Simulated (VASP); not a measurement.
A convergence study with VASP on GaAs (zinc blende): one setting is varied, all else stays as given below, so the limit is that of these other settings.

```xyz
2
Lattice="0.0000 2.8250 2.8250 2.8250 0.0000 2.8250 2.8250 2.8250 0.0000" Properties=species:S:1:pos:R:3 pbc="T T T"
Ga     0.0000     0.0000     0.0000
As     1.4125     1.4125     1.4125
```

Calculation: PBE GGA, VASP's PBE PAW potentials (set 64) (plane waves; VASP). The tightest run used: 550 eV cut-off, 18×18×18 Γ-centred mesh, Gaussian smearing of 0.010 eV, potentials Ga_d As.

Q: The settings run are 4×4×4 mesh; 6×6×6 mesh; 8×8×8 mesh; 10×10×10 mesh; 12×12×12 mesh; 14×14×14 mesh; 16×16×16 mesh; 18×18×18 mesh. From which on does the highest Γ mode stay within 2 cm⁻¹ of the tightest run?

A: From 6×6×6 mesh on: it is off by 0.7 there and by no more than 2 in any finer run, while 4×4×4 mesh is off by 2.6.
```csv
setting,mean ε∞,highest Γ mode (cm⁻¹),irreducible k-points,difference judged (cm⁻¹)
4×4×4 mesh,135.09,271.5,8,2.6
6×6×6 mesh,48.63,269.6,16,0.7
8×8×8 mesh,27.78,269.2,29,0.3
10×10×10 mesh,20.44,269.1,47,0.1
12×12×12 mesh,17.27,269.0,72,0.1
14×14×14 mesh,15.72,269.0,104,0.0
16×16×16 mesh,14.89,268.9,145,0.0
18×18×18 mesh,14.42,268.9,195,0.0
```

Left out are rungs that failed or repeat a setting and relaxations that didn't move; long series are thinned to 24 rows.

The compound is GaAs in the zinc blende structure. The cell was not relaxed at this level. The modes are without LO–TO splitting, so the highest Γ mode here is the transverse optical one. The mean ε∞ is not converged even on the finest mesh: it still falls from 14.89 to 14.42 in the last step.
